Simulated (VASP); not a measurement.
Input of a VASP 6.6.1 run:

Contents of INCAR:

```
PREC = Accurate ; ENCUT = 520
EDIFF = 1E-6 ; ISMEAR = 0
SIGMA = 0.05 ; LREAL = False
LASPH = True ; NELM = 100
ALGO = Normal ; ISIF = 2
LWAVE = False ; LCHARG = False
GGA = PS ; NBANDS = 18
```

KPOINTS

```
regular mesh
0
Gamma
  8 8 8
```

Contents of POSCAR:

```
YAu
1.0
    3.5226633719      0.0000000000      0.0000000000
    0.0000000000      3.5226633719      0.0000000000
    0.0000000000      0.0000000000      3.5226633719
Y Au
1 1
Direct
    0.0000000000      0.0000000000      0.0000000000
    0.5000000000      0.5000000000      0.5000000000
```

Potentials or basis: VASP PAW PBE potentials, release 64 (Y_sv, Au).

The run is started by

```console
$ cat potpaw_PBE.64/Y_sv/POTCAR potpaw_PBE.64/Au/POTCAR > POTCAR
$ mpirun -np 1 vasp_std > vasp.out
```

Q: Estimate the pressure.

A: 1.8 GPa.

Q: What does it give for the band gap on the k mesh?

A: Zero (band 11 reaches 7.43 eV, above the bottom of band 12 at 4.62 eV).

Caveat: the PAW data sets were made with another functional, which shifts forces and pressure a little; spin-orbit coupling is left out, which moves the levels of the heavy elements.

Cost: the PBEsol single point behind this (2 atoms in its input) needed 16 s (wall time) on one MPI rank of Intel Xeon Platinum 8488C (Sapphire Rapids). The host was shared with other jobs.
